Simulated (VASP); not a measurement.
```
BaO
1.0
    3.97003     0.00000     0.00000
    0.00000     5.61448     0.00000
    0.00000     0.00000    27.11175
Ba O
6 6
Direct
  0.00000   0.00000   0.31775
  0.50000   0.50000   0.38673
  0.00000   0.00000   0.46407
  0.50000   0.50000   0.53593
  0.00000   0.00000   0.61327
  0.50000   0.50000   0.68225
  0.50000   0.00000   0.37700
  0.00000   0.50000   0.32859
  0.50000   0.00000   0.52713
  0.00000   0.50000   0.47287
  0.50000   0.00000   0.67141
  0.00000   0.50000   0.62300
```

The numbers are results of PBE GGA, VASP's PBE PAW potentials (set 64) (plane waves; VASP), not measurements. Run with PREC = Normal, 450 eV cut-off, 5×4×1 Γ-centred mesh, Gaussian smearing of 0.050 eV, potentials Ba_sv O.

Question: What does the run give for the energy per atom (σ→0)?

Answer: 
| Item | Value |
|---|---|
| energy per atom (σ→0) | -5.752 eV/atom |

The cell is a thin slab with vacuum, built from BaO (rock salt): (110) face.
